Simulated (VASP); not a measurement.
# A VASP study of NaOs (PBE): structure first, properties next

Aim: relax NaOs, then compute properties on the relaxed cell. The steps: full relaxation (PBE), second relaxation, single point with fields (PBE), band structure (PBE), density of states (PBE), bands along the symmetry lines (PBE + SOC), volume scan with PBE, fit for PBE and total energy, forces and stress (PBE), changed input. The cell is invented: it takes the structure of a Materials Project entry for NaPt (space group 187 there), with some of its atoms replaced by other elements, volume scaled by an estimate. It may not be a known or stable phase. The atoms of the start are displaced at random from the sites of a P-6m2 cell.

Main program and level: VASP 6.6.1; PBE; plane waves and PAW (Os, Na_pv), in the first sound run; inputs show where later runs differ.

**1. The structure**

Before any relaxation, the start is as follows. It takes space group Pm (No. 6, monoclinic). That holds within 0.01 Å; VASP, at its tighter tolerance, finds 1 operation. Conventional cell: a = 2.845 Å, b = 4.879 Å, c = 2.845 Å, α = 90.00°, β = 120.00°, γ = 90.00°. Nearest to Os lie 6 Os at 2.84 Å and 6 Na at 2.93 to 2.96 Å. Nearest to Na lie 6 Na at 2.84 Å and 6 Os at 2.93 to 2.96 Å. It derives from NaPt. it takes the structure of a Materials Project entry for NaPt (space group 187 there), with some of its atoms replaced by other elements, volume scaled by an estimate. Farther neighbours are not listed. That group holds within 0.01 Å; judged at 0.001 Å it is P1 (No. 1).

Structure file:

```
Os Na
1.0
     2.84489    0.00000    0.00000
    -1.42244    2.46374    0.00000
     0.00000    0.00000    4.87940
Os Na
1 1
Direct
  0.33427 0.66469 0.99941
  0.67086 0.34159 0.49898
```

**2. Full relaxation (PBE)**

The start need not lie at this functional's minimum. ISIF = 3 frees volume, shape and positions, and EDIFFG sets the threshold on forces and stress at which the search stops. PBE, the usual starting point, adds the gradient of the density.

Contents of INCAR:

```
SYSTEM = NaOs
PREC = Accurate
ENCUT = 400
EDIFF = 1E-06
NELM = 100
ISMEAR = 1
SIGMA = 0.2
LREAL = .FALSE.
ALGO = Normal
GGA = PE
NBANDS = 13
LORBIT = 11
LWAVE = .FALSE.
LCHARG = .FALSE.
IBRION = 2
NSW = 60
ISIF = 3
EDIFFG = -0.01
```

Contents of POSCAR:

```
NaOs
1.0
    2.8448880000      0.0000000000      0.0000000000
   -1.4224440000      2.4637450000      0.0000000000
    0.0000000000      0.0000000000      4.8794020000
Os Na
1 1
Direct
    0.3342680000      0.6646920000     -0.0005940000
    0.6708640000      0.3415890000      0.4989810000
```

Contents of KPOINTS:

```
Automatic mesh
0
Gamma
11 11 6
0 0 0
```

PAW data sets: Os and Na_pv (PBE family, release 64).

Launch:

```console
$ mpirun -np 1 vasp_std
```

Log:

```text
[banner, memory and clock lines left out]
running    1 mpi-ranks, on    1 nodes
 distrk:  each k-point on    1 cores,    1 groups
 distr:  one band on    1 cores,    1 groups

 POSCAR found type information on POSCAR OsNa
 POSCAR found :  2 types and       2 ions
 LDA part: xc-table for (Slater+PW92), standard interpolation
 POSCAR, INCAR and KPOINTS ok, starting setup
 FFT: planning ... GRIDC
 FFT: planning ... GRID_SOFT
 FFT: planning ... GRID
 WAVECAR not read
 entering main loop
       N       E                     dE             d eps       ncg     rms          rms(c)
DAV:   1     0.812817481836E+02    0.81282E+02   -0.66173E+03  9569   0.106E+03
DAV:   2    -0.682187722897E+01   -0.88104E+02   -0.80668E+02  9674   0.307E+02
DAV:   3    -0.115214506783E+02   -0.46996E+01   -0.44905E+01 11954   0.713E+01
DAV:   4    -0.115888087120E+02   -0.67358E-01   -0.67184E-01 10794   0.820E+00
DAV:   5    -0.115895133335E+02   -0.70462E-03   -0.70456E-03 12104   0.873E-01    0.822E+00
DAV:   6    -0.109132466515E+02    0.67627E+00   -0.12562E+00 11793   0.863E+00    0.228E+00
DAV:   7    -0.108367918388E+02    0.76455E-01   -0.79609E-02 10767   0.266E+00    0.108E+00
DAV:   8    -0.108106583498E+02    0.26133E-01   -0.25183E-02 11839   0.164E+00    0.138E-01
DAV:   9    -0.108107288103E+02   -0.70460E-04   -0.10746E-03 11254   0.438E-01    0.722E-02
DAV:  10    -0.108107752500E+02   -0.46440E-04   -0.90908E-05 11549   0.122E-01    0.149E-02
DAV:  11    -0.108107781183E+02   -0.28683E-05   -0.82336E-06 11639   0.479E-02    0.404E-03
DAV:  12    -0.108107779564E+02    0.16197E-06   -0.39518E-07  7292   0.919E-03
   1 F= -.10810778E+02 E0= -.10811333E+02  d E =-.108108E+02
 curvature:   0.00 expect dE= 0.000E+00 dE for cont linesearch  0.000E+00
 trial: gam= 0.00000 g(F)=  0.673E-04 g(S)=  0.891E+00 ort = 0.000E+00 (trialstep = 0.100E+01)
 search vector abs. value=  0.891E+00
 bond charge predicted
       N       E                     dE             d eps       ncg     rms          rms(c)
DAV:   1    -0.133219220174E+02   -0.25111E+01   -0.10155E+02 10714   0.106E+02    0.122E+01
DAV:   2    -0.115055473671E+02    0.18164E+01   -0.23867E+00 12020   0.184E+01    0.666E+00
DAV:   3    -0.109536577470E+02    0.55189E+00   -0.65968E-01 11479   0.107E+01    0.115E+00
DAV:   4    -0.109384022496E+02    0.15255E-01   -0.26493E-02 10984   0.188E+00    0.778E-01
DAV:   5    -0.109330367069E+02    0.53655E-02   -0.57472E-03 11674   0.108E+00    0.750E-02
DAV:   6    -0.109328762520E+02    0.16045E-03   -0.30555E-04 11629   0.275E-01    0.497E-02
DAV:   7    -0.109328481880E+02    0.28064E-04   -0.77777E-05 11544   0.144E-01    0.130E-02
DAV:   8    -0.109328476793E+02    0.50870E-06   -0.35024E-06 11064   0.220E-02
   2 F= -.10932848E+02 E0= -.10932741E+02  d E =-.122070E+00
[... from here on, the cycles between the ionic steps are left out ...]
   3 F= -.11116531E+02 E0= -.11117003E+02  d E =-.305753E+00
   4 F= -.11116606E+02 E0= -.11117071E+02  d E =-.305828E+00
   5 F= -.11139834E+02 E0= -.11140527E+02  d E =-.232279E-01
   6 F= -.11141896E+02 E0= -.11142540E+02  d E =-.252900E-01
   7 F= -.11141890E+02 E0= -.11142536E+02  d E =-.252833E-01
   8 F= -.11141903E+02 E0= -.11142544E+02  d E =-.136254E-04
   9 F= -.11141904E+02 E0= -.11142547E+02  d E =-.145911E-04
  10 F= -.11141904E+02 E0= -.11142546E+02  d E =-.148194E-04
 curvature:  -0.19 expect dE=-0.441E-05 dE for cont linesearch -0.304E-07
 trial: gam= 0.56717 g(F)=  0.954E-05 g(S)=  0.135E-04 ort =-0.269E-05 (trialstep = 0.844E+00)
 search vector abs. value=  0.346E-04
 bond charge predicted
       N       E                     dE             d eps       ncg     rms          rms(c)
DAV:   1    -0.111419311593E+02   -0.26583E-04   -0.41013E-03  9584   0.500E-01    0.213E-02
DAV:   2    -0.111419219807E+02    0.91785E-05   -0.48331E-05 12084   0.819E-02    0.143E-02
DAV:   3    -0.111419186739E+02    0.33069E-05   -0.32867E-06 10889   0.172E-02    0.635E-03
DAV:   4    -0.111419179894E+02    0.68448E-06   -0.75980E-07  5996   0.855E-03
  11 F= -.11141918E+02 E0= -.11142560E+02  d E =-.135589E-04
 trial-energy change:   -0.000014  1 .order   -0.000014   -0.000018   -0.000010
 step:   1.7748(harm=  1.7748)  dis= 0.00129  next Energy=   -11.141924 (dE=-0.191E-04)
 reached required accuracy - stopping structural energy minimisation
```

The job ended after 6.4 min (1 MPI rank of Intel Xeon Platinum 8259CL at 2.50GHz (Skylake/Cascade Lake), shared host; peak memory 0.24 GiB).

The logs omit lines about the potential files and the build; timing stands in the text.

Parts of OUTCAR (step 2):

```text
ion  position               nearest neighbor table
   1  0.334  0.665  0.999-   2 2.93   2 2.93   2 2.93   2 2.94   2 2.95   2 2.96
   2  0.671  0.342  0.499-   1 2.93   1 2.93   1 2.93   1 2.94   1 2.95   1 2.96

  LATTYP: Found a hexagonal cell.
 ALAT       =     2.8448880000
 C/A-ratio  =     1.7151473098

 Subroutine GETGRP returns: Found  1 space group operations
 (whereof  1 operations were pure point group operations)

The static configuration has the point symmetry C_1 .

 Found    364 irreducible k-points:

   k-points           NKPTS =    364   k-points in BZ     NKDIM =    364   number of bands    NBANDS=     13

   dimension x,y,z NGX =    20 NGY =   20 NGZ =   32
   dimension x,y,z NGXF=    40 NGYF=   40 NGZF=   64

   ENCUT  =  400.0 eV  29.40 Ry    5.42 a.u.   4.64  4.64  7.96*2*pi/ulx,y,z

   NELECT =      15.0000    total number of electrons

 k-points in reciprocal lattice and weights: Automatic mesh
   0.00000000  0.00000000  0.00000000       0.001
   0.09090909  0.00000000  0.00000000       0.003
   0.00000000  0.09090909  0.00000000       0.003
  -0.09090909  0.09090909  0.00000000       0.003
   0.18181818  0.00000000  0.00000000       0.003
   0.00000000  0.18181818  0.00000000       0.003
  -0.18181818  0.18181818  0.00000000       0.003
   0.27272727  0.00000000  0.00000000       0.003
   0.00000000  0.27272727  0.00000000       0.003
[...]
-0.27272727 -0.36363636  0.50000000       0.003
   0.36363636  0.36363636  0.50000000       0.003

 average (electrostatic) potential at core
       1 -47.0347       2 -45.3643

 E-fermi :   5.0514

 k-point     1 :       0.0000    0.0000    0.0000
  band No.  band energies     occupation
    ...
      4      -2.8577      2.00000
      5       0.8436      2.00000
      6       3.2362      2.00000
      7       3.2560      2.00000
      8       4.6481      2.01515
      9       6.3157     -0.00000
     10       6.3224     -0.00000
     11       8.3258     -0.00000
     12      20.0366      0.00000
     13      21.0551      0.00000

 k-point     2 :       0.0909    0.0000    0.0000
  band No.  band energies     occupation
    ...
      4      -2.4993      2.00000
      5       1.0468      2.00000
      6       3.0016      2.00000
      7       3.5467      2.00000
      8       4.0871      2.00000
      9       6.2304     -0.00000
     10       6.8543     -0.00000
     11       8.4818     -0.00000
     12      20.4248      0.00000
     13      21.1172      0.00000

 k-point     3 :       0.0000    0.0909    0.0000
  band No.  band energies     occupation
    ...
      4      -2.4988      2.00000
      5       1.0472      2.00000
      6       3.0128      2.00000
      7       3.5344      2.00000
      8       4.0868      2.00000
      9       6.2257     -0.00000
     10       6.8598     -0.00000
     11       8.4815     -0.00000
     12      20.4239      0.00000
     13      21.1343      0.00000

  Total        0.0108175      0.0062513      0.0138495     -0.0004827     -0.0000353     -0.0000071
  in kB        0.5260470      0.3039949      0.6734926     -0.0234719     -0.0017154     -0.0003452
  external PRESSURE =       0.5011782 kB  Pullay stress =       0.0000000 kB

  energy-cutoff  :      400.00
  volume of cell :       32.95
      direct lattice vectors                 reciprocal lattice vectors
     2.697117448 -0.000243750  0.000004222     0.370785571  0.214287081  0.000002014
    -1.348769825  2.333805596 -0.000031736     0.000038726  0.428507085  0.000005058
     0.000007271 -0.000061784  5.234439353    -0.000000299  0.000002425  0.191042427

 POSITION                                       TOTAL-FORCE (eV/Angst)
 -----------------------------------------------------------------------------------
      0.00460      1.55314      5.23023        -0.002066      0.009451     -0.000616
      1.34913      0.79499      2.61296         0.002066     -0.009451      0.000616
 -----------------------------------------------------------------------------------
    total drift:                               -0.000054     -0.000046      0.000402

  FREE ENERGIE OF THE ION-ELECTRON SYSTEM (eV)
  ---------------------------------------------------
  free  energy   TOTEN  =       -11.1419179894 eV

  energy  without entropy=      -11.1438451441  energy(sigma->0) =      -11.14256037

 reached required accuracy - stopping structural energy minimisation

 total charge
# of ion       s       p       d       tot
------------------------------------------
    1        0.695   0.556   5.878   7.129
    2        0.121   6.018   0.000   6.139
--------------------------------------------------
tot          0.816   6.574   5.878  13.269

[... 3 further parts left out ...]
```

CONTCAR:

```
NaOs
   1.00000000000000
     2.6971174484256220   -0.0002437498163392    0.0000042222427425
    -1.3487698249237017    2.3338055963675997   -0.0000317359728134
     0.0000072705880137   -0.0000617840598071    5.2344393532491038
  Os              Na
     1     1
Direct
     0.3345323309429502    0.6655567026323703    0.9991996930734729
     0.6705996690570530    0.3407242973676307    0.4991873069265282
```

This run has no spin polarisation. Its electron count is odd, so without a moment it is a metal by construction. The k-mesh is coarse for a metal.

Relaxation path:

```csv
step,energy less that of the first step (eV),largest force (eV/Å),pressure (GPa),volume (Å³)
1,0.0000,0.0264,-7.56,34.20
2,-0.1221,0.0100,19.19,30.09
3,-0.3058,0.0157,4.11,31.76
4,-0.3058,0.0155,4.49,31.71
5,-0.3291,0.0095,-1.17,33.34
6,-0.3311,0.0107,-0.02,32.96
7,-0.3311,0.0106,-0.10,32.98
8,-0.3311,0.0102,0.12,32.94
9,-0.3311,0.0105,0.00,32.95
10,-0.3311,0.0099,0.05,32.95
11,-0.3311,0.0097,0.05,32.95
```

| cell as run | before | after | change |
| --- | --- | --- | --- |
| a (Å) | 2.845 | 2.697 | -5.2 % |
| b (Å) | 2.845 | 2.696 | -5.3 % |
| c (Å) | 4.879 | 5.234 | +7.3 % |
| γ (°) | 120.00 | 120.03 | +0.0 % |
| volume (Å³/atom) | 17.10 | 16.47 | -3.7 % |

The relaxed structure:

```xyz
2
Lattice="2.6971 -0.0002 0.0000 -1.3488 2.3338 0.0000 0.0000 -0.0001 5.2344" Properties=species:S:1:pos:R:3 pbc="T T T"
Os    0.0046    1.5532   -0.0042
Na    1.3491    0.7950    2.6130
```

Numbers from this step:

```yaml
electrons: 15
bands: 13
irreducible_k_points: 364
symmetry_operations: 1
free_energy_toten: -11.14 eV
energy_at_zero_smearing: -11.14 eV
fermi_energy: 5.051 eV
pressure: 0.05012 GPa
metallic: yes
scf_cycles_over_all_ionic_steps: 68
```

It ends with a largest force of 0.010 eV/Å and a pressure of 0.05 GPa.

**3. Second relaxation**

The basis stayed that of the start cell while the cell moved. A rerun from the cell reached resets it; the error of the finite cutoff stays. The mesh changes with the cell too.

INCAR is that of step 2.

Contents of POSCAR:

```
NaOs
1.0
    5.2344393500      0.0000000000      0.0000000000
    0.0000000000      1.3485587300      2.3336837300
    0.0000000000     -1.3485587300      2.3336837300
Os Na
1 1
Direct
    0.5000000000      0.3310243720      0.3310243720
    0.0000000000      0.6686081690      0.6686081690
```

Contents of KPOINTS:

```
Automatic mesh
0
Gamma
5 11 11
0 0 0
```

The cell reached was symmetrised within 0.01 Å before this step, which raises the operations from 1 to 4, which the run then keeps.

Launch:

```console
$ mpirun -np 1 vasp_std
```

Log:

```text
[... set-up lines as in an earlier step ...]
 entering main loop
       N       E                     dE             d eps       ncg     rms          rms(c)
DAV:   1     0.865669527941E+02    0.86567E+02   -0.66290E+03  2843   0.108E+03
DAV:   2    -0.655005662942E+01   -0.93117E+02   -0.83892E+02  2858   0.319E+02
DAV:   3    -0.118108003991E+02   -0.52607E+01   -0.49500E+01  3588   0.753E+01
DAV:   4    -0.118901997693E+02   -0.79399E-01   -0.79193E-01  3153   0.873E+00
DAV:   5    -0.118909694758E+02   -0.76971E-03   -0.76965E-03  3578   0.906E-01    0.103E+01
DAV:   6    -0.112899695047E+02    0.60100E+00   -0.80339E-01  3447   0.712E+00    0.367E+00
DAV:   7    -0.111675258563E+02    0.12244E+00   -0.10965E-01  3288   0.313E+00    0.129E+00
DAV:   8    -0.111416309032E+02    0.25895E-01   -0.25535E-02  3485   0.153E+00    0.168E-01
DAV:   9    -0.111417104524E+02   -0.79549E-04   -0.12760E-03  3338   0.471E-01    0.549E-02
DAV:  10    -0.111417279347E+02   -0.17482E-04   -0.62654E-05  3473   0.882E-02    0.154E-02
DAV:  11    -0.111417271070E+02    0.82767E-06   -0.71537E-06  3403   0.454E-02
   1 F= -.11141727E+02 E0= -.11142369E+02  d E =-.111417E+02
 curvature:   0.00 expect dE= 0.000E+00 dE for cont linesearch  0.000E+00
 trial: gam= 0.00000 g(F)=  0.907E-05 g(S)=  0.322E-04 ort = 0.000E+00 (trialstep = 0.100E+01)
 search vector abs. value=  0.413E-04
 bond charge predicted
       N       E                     dE             d eps       ncg     rms          rms(c)
DAV:   1    -0.111418588167E+02   -0.13088E-03   -0.54021E-03  3113   0.672E-01    0.526E-02
DAV:   2    -0.111417671019E+02    0.91715E-04   -0.12358E-04  3433   0.143E-01    0.311E-02
DAV:   3    -0.111417526930E+02    0.14409E-04   -0.17695E-05  3398   0.432E-02    0.164E-02
DAV:   4    -0.111417485365E+02    0.41565E-05   -0.46051E-06  3430   0.220E-02    0.274E-03
DAV:   5    -0.111417484362E+02    0.10027E-06   -0.30711E-07  1669   0.673E-03
   2 F= -.11141748E+02 E0= -.11142392E+02  d E =-.213293E-04
 trial-energy change:   -0.000021  1 .order   -0.000020   -0.000041    0.000001
 step:   0.9809(harm=  0.9809)  dis= 0.00046  next Energy=   -11.141747 (dE=-0.203E-04)
 reached required accuracy - stopping structural energy minimisation
```

It took 21 s on 1 MPI rank; peak memory 0.15 GiB.

From OUTCAR (step 3):

```text
  LATTYP: Found a base centered orthorhombic cell.
 ALAT       =     2.6971174600
 B/A-ratio  =     1.7305021117
 C/A-ratio  =     1.9407532032

 Subroutine GETGRP returns: Found  4 space group operations
 (whereof  4 operations were pure point group operations)

The static configuration has the point symmetry C_2v.

 Found    108 irreducible k-points:

   k-points           NKPTS =    108   k-points in BZ     NKDIM =    108   number of bands    NBANDS=     13

   dimension x,y,z NGX =    36 NGY =   18 NGZ =   18
   dimension x,y,z NGXF=    72 NGYF=   36 NGZF=   36

   ENCUT  =  400.0 eV  29.40 Ry    5.42 a.u.   8.54  4.40  4.40*2*pi/ulx,y,z

   NELECT =      15.0000    total number of electrons

 E-fermi :   5.0517

 k-point     1 :       0.0000    0.0000    0.0000
  band No.  band energies     occupation
    ...
      4      -2.8602      2.00000
      5       0.8393      2.00000
      6       3.2331      2.00000
      7       3.2555      2.00000
      8       4.6383      2.01280
      9       6.3165     -0.00000
     10       6.3237     -0.00000
     11       8.3073     -0.00000
     12      20.0075      0.00000
     13      21.0571      0.00000

 k-point     2 :       0.2000    0.0000    0.0000
  band No.  band energies     occupation
    ...
      4      -2.7633      2.00000
      5       0.9656      2.00000
      6       3.2328      2.00000
      7       3.2552      2.00000
      8       3.7468      2.00000
      9       6.3150     -0.00000
     10       6.3219     -0.00000
     11       9.4153      0.00000
     12      18.6276      0.00000
     13      21.1303      0.00000

  Total       -0.0098212      0.0009720      0.0034055      0.0000000      0.0000000      0.0000000
  in kB       -0.4773837      0.0472460      0.1655337      0.0000000      0.0000000      0.0000000
  external PRESSURE =      -0.0882013 kB  Pullay stress =       0.0000000 kB

  energy-cutoff  :      400.00
  volume of cell :       32.96
      direct lattice vectors                 reciprocal lattice vectors
     5.238808362  0.000000000  0.000000000     0.190883104  0.000000000  0.000000000
     0.000000000  1.348392793  2.333086207     0.000000000  0.370811831  0.214308412
     0.000000000 -1.348392793  2.333086207     0.000000000 -0.370811831  0.214308412

 POSITION                                       TOTAL-FORCE (eV/Angst)
 -----------------------------------------------------------------------------------
      2.61940      0.00000      1.54508         0.000000      0.000000      0.008965
      0.00000      0.00000      3.11937         0.000000      0.000000     -0.008965
 -----------------------------------------------------------------------------------
    total drift:                                0.000000      0.000000     -0.000524

  FREE ENERGIE OF THE ION-ELECTRON SYSTEM (eV)
  ---------------------------------------------------
  free  energy   TOTEN  =       -11.1417484362 eV

  energy  without entropy=      -11.1436804721  energy(sigma->0) =      -11.14239245

 total charge
# of ion       s       p       d       tot
------------------------------------------
    1        0.695   0.557   5.877   7.129
    2        0.121   6.018   0.000   6.139
--------------------------------------------------
tot          0.816   6.575   5.877  13.268

[... 1 part as in an earlier step ...]

[... 7 further parts left out ...]
```

The run keeps the 4 symmetry operations of its start, so it cannot find a distortion of lower symmetry.

Little changed from the start: no atom moved by 0.005 Å and no cell edge by 0.1 %.

This step gave:

```
irreducible k-points            : 108
symmetry operations             : 4
Fermi energy                    : 5.052 eV
pressure                        : -0.008820 GPa
SCF cycles over all ionic steps : 16
```

It ends with a largest force of 0.009 eV/Å and a pressure of -0.01 GPa. The volume moved by only 0.05 %, so the volume is settled.

[end of part 1 of 5]

[Lines on the potential files, build, host, timing and source positions are cut from VASP's logs without a mark.]

[Logs are printed without paths, hosts, clocks, repeated set-up lines and the standing remarks that a program may print on its own settings, such as how far it seeks lower states.]

[Hosts, paths, dates, database ids (printed as entryN), source tags and the programs' standing remarks are cut or masked in the printed files.]

[A measured line is paired with the nearest computed mode of its activity, which favours agreement.]

[In band tables of VASP the shares of atoms and orbitals are scaled to a sum of 1 inside the atoms' spheres.]
